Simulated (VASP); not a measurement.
# IrRh5 (P1) in VASP: single point with PBE

Aim: the single point of IrRh5 with PBE.

All numbers are computed with VASP 6.6.1; they aren't measurements. Logs are shortened: lines on timing, memory, paths and dates and some standing lists are left out, and cuts for length are marked.

### Step 1. The cell of the first run

The typed cell holds 12 atoms: a = 4.725 Å, b = 4.724 Å, c = 8.797 Å, α = 89.86°, β = 90.05°, γ = 120.02°.

### Step 2. Single point, PBE

The input, INCAR:

```
PREC = Accurate ; ENCUT = 520
EDIFF = 1E-6 ; ISMEAR = 0
SIGMA = 0.2 ; LREAL = False
LASPH = True ; NELM = 60
ALGO = Fast ; ISIF = 2
LWAVE = False ; LCHARG = False
GGA = PE ; NBANDS = 96
KPAR = 4
```

The input, KPOINTS:

```
Automatic mesh
0
Gamma
  6 6 4
```

The input, POSCAR:

```
IrRh5
1.0
    4.7251587807     -0.0001803616     -0.0021133137
   -2.3627323924      4.0902434301      0.0058466941
   -0.0039751278      0.0104851795      8.7971151234
Ir Rh
2 10
Direct
   -0.0001047672     -0.0001290114      0.0000446058
    0.0001800949      0.0001276853      0.4999651325
    0.6666429225      0.3333253589     -0.0000298226
    0.6668562020      0.3334340824      0.4999649197
    0.3333799786      0.6666807995     -0.0000112941
    0.3333968840      0.6666294055      0.5000597243
    0.3308186027     -0.0000823258      0.2499849729
    0.3307226832     -0.0000031256      0.7500176861
    1.0000044449      0.3309012300      0.2499919878
    0.9999545977      0.3308490233      0.7500219441
    0.6690011039      0.6690436811      0.2500440386
    0.6691472528      0.6692231967      0.7499461049
```

Potentials or basis: VASP PAW PBE potentials, release 64 (Ir, Rh_pv).

On the command line:

```bash
> cat potpaw_PBE.64/Ir/POTCAR potpaw_PBE.64/Rh_pv/POTCAR > POTCAR
> mpirun -np 4 vasp_std > vasp.out
```

OUTCAR:

```text
PREC = Accurate
   ENCUT = 520
   EDIFF = 1E-6
   ISMEAR = 0
   LREAL = False
   LASPH = True
   NELM = 60
   ISIF = 2
   GGA = PE

 ion  position               nearest neighbor table
   1  1.000  1.000  0.000-  10 2.70  11 2.70   7 2.70   8 2.70  12 2.70   9 2.70   3 2.73   5 2.73
                             5 2.73   5 2.73   3 2.73   3 2.73
   2  0.000  0.000  0.500-   9 2.69  12 2.70   8 2.70   7 2.70  11 2.70  10 2.70   6 2.73   4 2.73
                             4 2.73   4 2.73   6 2.73   6 2.73
   3  0.667  0.333  1.000-  12 2.71   7 2.71   9 2.71  10 2.71   8 2.71  11 2.71   1 2.73   5 2.73
                             5 2.73   5 2.73   1 2.73   1 2.73
   4  0.667  0.333  0.500-  11 2.70   8 2.71  10 2.71   9 2.71   7 2.71  12 2.71   2 2.73   6 2.73
                             6 2.73   2 2.73   2 2.73   6 2.73
   5  0.333  0.667  1.000-   8 2.71   9 2.71  11 2.71  12 2.71  10 2.71   7 2.71   3 2.73   1 2.73
                             1 2.73   3 2.73   1 2.73   3 2.73
   6  0.333  0.667  0.500-   7 2.71  10 2.71  12 2.71  11 2.71   9 2.71   8 2.71   2 2.73   4 2.73
                             4 2.73   4 2.73   2 2.73   2 2.73
   7  0.331  1.000  0.250-   1 2.70   2 2.70   6 2.71   3 2.71  11 2.71   9 2.71   4 2.71   5 2.71
                             9 2.74  11 2.74  11 2.74   9 2.74
   8  0.331  1.000  0.750-   2 2.70   1 2.70   5 2.71  12 2.71   4 2.71  10 2.71   3 2.71   6 2.71
                            10 2.74  12 2.74  10 2.74  12 2.74
   9  0.000  0.331  0.250-   2 2.69   1 2.70   5 2.71  11 2.71   3 2.71   7 2.71   4 2.71   6 2.71
                             7 2.74  11 2.74   7 2.74  11 2.74
  10  1.000  0.331  0.750-   1 2.70   2 2.70   6 2.71  12 2.71   8 2.71   4 2.71   3 2.71   5 2.71
                             8 2.74  12 2.74  12 2.74   8 2.74
  11  0.669  0.669  0.250-   1 2.70   2 2.70   4 2.70   9 2.71   5 2.71   7 2.71   6 2.71   3 2.71
                             7 2.74   9 2.74   7 2.74   9 2.74
  12  0.669  0.669  0.750-   2 2.70   1 2.70   3 2.71  10 2.71   6 2.71   8 2.71   5 2.71   4 2.71
                             8 2.74  10 2.74  10 2.74   8 2.74

  LATTYP: Found a triclinic cell.
 ALAT       =     4.7236246527
 B/A-ratio  =     0.9999340805
 C/A-ratio  =     1.8623669146
 COS(alpha) =     0.0015965001
 COS(beta)  =     0.0024958460
 COS(gamma) =     0.4996420876

  Lattice vectors:

 A1 = (   2.3627323924,  -4.0902434301,  -0.0058466941)
 A2 = (  -2.3624263883,  -4.0900630685,  -0.0037333804)
 A3 = (   0.0039751278,  -0.0104851795,  -8.7971151234)

Analysis of symmetry for initial positions (statically):
=====================================================================
 Subroutine PRICEL returns:
 Original cell was already a primitive cell.

 Routine SETGRP: Setting up the symmetry group for a
 triclinic supercell.

 Subroutine GETGRP returns: Found  1 space group operations
 (whereof  1 operations were pure point group operations)
 out of a pool of  2 trial point group operations.

The static configuration has the point symmetry C_1 .

Analysis of symmetry for dynamics (positions and initial velocities):
=====================================================================
 Subroutine PRICEL returns:
 Original cell was already a primitive cell.

 Routine SETGRP: Setting up the symmetry group for a
 triclinic supercell.

 Subroutine GETGRP returns: Found  1 space group operations
 (whereof  1 operations were pure point group operations)
 out of a pool of  2 trial point group operations.

The dynamic configuration has the point symmetry C_1 .

 Subroutine INISYM returns: Found  1 space group operations
 (whereof  1 operations are pure point group operations),
 and found     1 'primitive' translations

----------------------------------------------------------------------------------------

                                     Primitive cell

  volume of cell :     170.0183

  direct lattice vectors                    reciprocal lattice vectors
     4.725158781 -0.000180362 -0.002113314     0.211637744  0.122252784 -0.000050080
    -2.362732392  4.090243430  0.005846694     0.000009202  0.244489958 -0.000291401
    -0.003975128  0.010485180  8.797115123     0.000050835 -0.000133123  0.113673811

  length of vectors
     4.725159257  4.723624653  8.797122270     0.244410066  0.244490132  0.113673900

[... 41 lines left out ...]
     0.000001534  0.040748326 -0.000048567    -0.000000000  0.166666667  0.000000000
     0.000012709 -0.000033281  0.028418453     0.000000000 -0.000000000  0.250000000

  Length of vectors
     0.040735011  0.040748355  0.028418475

  Shift w.r.t. Gamma in fractional coordinates (k-lattice)
     0.000000000  0.000000000  0.000000000

 Subroutine IBZKPT returns following result:
 ===========================================

 Found     76 irreducible k-points:

 Following reciprocal coordinates:
            Coordinates               Weight
  0.000000  0.000000  0.000000      1.000000
  0.166667  0.000000  0.000000      2.000000
  0.333333  0.000000  0.000000      2.000000
  0.500000 -0.000000  0.000000      1.000000
  0.000000  0.166667  0.000000      2.000000
  0.166667  0.166667  0.000000      2.000000
[... 16 lines left out ...]
  0.333333  0.000000  0.250000      2.000000
  0.500000  0.000000  0.250000      2.000000
 [... further k-points ...]
   k-points           NKPTS =     76   k-points in BZ     NKDIM =     76   number of bands    NBANDS=     96
   number of dos      NEDOS =    301   number of ions     NIONS =     12
   total plane-waves  NPLWV =  90720
   dimension x,y,z NGX =    36 NGY =   36 NGZ =   70
   dimension x,y,z NGXF=    72 NGYF=   72 NGZF=  140
   ions per type =               2  10
   NGX,Y,Z   is equivalent  to a cutoff of  12.67, 12.67, 13.23 a.u.
   NGXF,Y,Z  is equivalent  to a cutoff of  25.33, 25.34, 26.46 a.u.
 SYSTEM =  unknown system
   PREC   = accura    normal or accurate (medium, high low for compatibility)
   ISTART =      0    job   : 0-new  1-cont  2-samecut
   ICHARG =      2    charge: 1-file 2-atom 10-const
   ISPIN  =      1    spin polarized calculation?
   LNONCOLLINEAR =      F non collinear calculations
   LSORBIT =      F    spin-orbit coupling
   LASPH  =      T    aspherical Exc in radial PAW
   ENCUT  =  520.0 eV  38.22 Ry    6.18 a.u.   8.79  8.78 16.36*2*pi/ulx,y,z
   NELM   =     60;   NELMIN=  2; NELMDL= -5     # of ELM steps
   EDIFF  = 0.1E-05   stopping-criterion for ELM
   LREAL  =      F    real-space projection
   EDIFFG = 0.1E-04   stopping-criterion for IOM
   NSW    =      0    number of steps for IOM
   IBRION =     -1    ionic relax: 0-MD 1-quasi-New 2-CG
   NFREE  =      0    steps in history (QN), initial steepest desc. (CG)
   ISIF   =      2    stress and relaxation
   ISYM   =      2    0-nonsym 1-usesym 2-fastsym
   POTIM  = 0.5000    time-step for ionic-motion
   TEBEG  =    0.0;   TEEND  =   0.0 temperature during run
   PSTRESS=    0.0 pullay stress
   NELECT =     168.0000    total number of electrons
   NUPDOWN=      -1.0000    fix difference up-down
   EMIN   =  10.00;   EMAX   =-10.00  energy-range for DOS
   EFERMI =   0.00;   METHOD = LEGACY
   ISMEAR =     0;   SIGMA  =   0.20  broadening in eV -4-tet -1-fermi 0-gaus
   EFERMI_NEDOS =   21; number of points for ismear=-14 and -15
   IALGO  =     68    algorithm
   IMIX   =      4    mixing-type and parameters
     AMIX     =   0.40;   BMIX     =  1.00
     AMIX_MAG =   1.60;   BMIX_MAG =  1.00
  volume/ion in A,a.u.               =      14.17        95.61
  Fermi-wavevector in a.u.,A,eV,Ry     =   1.630595  3.081377 36.175709  2.658840
  Thomas-Fermi vector in A             =   2.722870
   LORBIT       =      0    0 simple, 1 ext, 2 COOP (PROOUT), +10 PAW based schemes
   GGA     = PE    functional components
   LHFCALC =     F    Hartree Fock is set to
   AEXX    =    0.0000 exact exchange contribution
   IVDW    =     0    specifies the selected vdW correction
   LEPSILON=     F    determine dielectric tensor
   LRPA    =     F    only Hartree local field effects (RPA)
 non-spin polarized calculation
 RMM-DIIS sequential band-by-band and
 Gauss-broadening in eV      SIGMA  =   0.20
  energy-cutoff  :      520.00
  volume of cell :      170.02
 maximum number of plane-waves:      4613
   NGX = 17   NGY = 17   NGZ = 33

 number of electron     168.0000007 magnetization

 Free energy of the ion-electron system (eV)
  ---------------------------------------------------
  ext. energy  EPLUGINS =         0.00000000
  ---------------------------------------------------
  free energy    TOTEN  =       -90.17384775 eV

  energy without entropy =      -89.80585919  energy(sigma->0) =      -89.98985347

 E-fermi :  11.2727     XC(G=0): -13.8648

 val. band max:       11.2426409191   @ k =  -0.1667   0.1667   0.5000
 cond. band min:      11.2790148093   @ k =   0.0000   0.0000   0.5000
 fundamental gap:      0.0363738901
 Fermi energy:        11.2726595169

 k-point     1 :       0.0000    0.0000    0.0000
  band No.  band energies     occupation
      1     -35.7889      2.00000
      2     -35.6847      2.00000
      3     -35.6776      2.00000
      4     -35.6768      2.00000
      5     -35.6588      2.00000
      6     -35.6427      2.00000
[... 2365 lines left out ...]
     95      12.7629      0.00000
     96      13.4249      0.00000

 [... further k-points ...]

------------------------ aborting loop because EDIFF is reached ----------------------------------------

  FORCE on cell =-STRESS in cart. coord.  units (eV):
  Direction    XX          YY          ZZ          XY          YZ          ZX
  --------------------------------------------------------------------------------------
  -------------------------------------------------------------------------------------
  Total       -0.0047588      0.1379616      0.1122568      0.0104038     -0.1919930      0.0729609
  in kB       -0.0448449      1.3000896      1.0578586      0.0980407     -1.8092572      0.6875517
  external PRESSURE =       0.7710344 kB  Pullay stress =       0.0000000 kB

 VOLUME and BASIS-vectors are now :
 -----------------------------------------------------------------------------
  energy-cutoff  :      520.00
  volume of cell :      170.02
      direct lattice vectors                 reciprocal lattice vectors
     4.725158781 -0.000180362 -0.002113314     0.211637744  0.122252784 -0.000050080
    -2.362732392  4.090243430  0.005846694     0.000009202  0.244489958 -0.000291401
    -0.003975128  0.010485180  8.797115123     0.000050835 -0.000133123  0.113673811

 POSITION                                       TOTAL-FORCE (eV/Angst)
 -----------------------------------------------------------------------------------
      2.36224      4.08954      0.00413         0.001524      0.003942     -0.002949
     -0.00144      0.00576      4.39825        -0.002514     -0.003167      0.002179
      2.35846      1.37375      8.79739        -0.000266      0.000110      0.002193
      2.36120      1.36895      4.39879        -0.001819     -0.004813      0.003798
     -0.00389      2.73731      8.80021        -0.000399     -0.002241      0.000037
     -0.00170      2.73186      4.40228        -0.001685      0.004469     -0.004047
     -0.80036      4.09247      2.20429         0.010120      0.001848      0.001533
     -0.80299      4.09804      6.60314         0.013986      0.002065     -0.002033
     -0.78280      1.35609      2.20114        -0.005563      0.007431     -0.001034
      3.94026      1.36094      6.59785        -0.005361      0.009320     -0.000043
      1.57937      2.73905      2.20216        -0.003053     -0.006721     -0.003410
      1.57765      2.74503      6.59986        -0.004969     -0.012244      0.003774
 -----------------------------------------------------------------------------------
    total drift:                               -0.000172      0.000014     -0.000011

  FREE ENERGIE OF THE ION-ELECTRON SYSTEM (eV)
  ---------------------------------------------------
  free  energy   TOTEN  =       -90.1738477465 eV

  energy  without entropy=      -89.8058591860  energy(sigma->0) =      -89.98985347
```

Run time: 13 min. Hardware: 4 MPI ranks of Oxide Virtual Turin-like, shared host; peak memory 0.88 GiB.

Results:

- Free energy: -90.1738 eV
- Pressure: 0.1 GPa
- Largest force: 0.014 eV/Å
- Band gap on the k mesh: zero (bands 84 and 85 overlap by 0.65 eV)

Forces in eV/Å, atoms in the order of the input:
```
Ir   0.002  0.004 -0.003
Ir  -0.003 -0.003  0.002
Rh   0.000  0.000  0.002
Rh  -0.002 -0.005  0.004
Rh   0.000 -0.002  0.000
Rh  -0.002  0.004 -0.004
Rh   0.010  0.002  0.002
Rh   0.014  0.002 -0.002
Rh  -0.006  0.007 -0.001
Rh  -0.005  0.009  0.000
Rh  -0.003 -0.007 -0.003
Rh  -0.005 -0.012  0.004
```

Stress tensor (GPa, compression positive):
```
 0.00  0.01  0.07
 0.01  0.13 -0.18
 0.07 -0.18  0.11
```

Caveat: spin-orbit coupling is left out, which moves the levels of the heavy elements.

The gap in the log of VASP goes by the Fermi energy; the results here count the filled bands.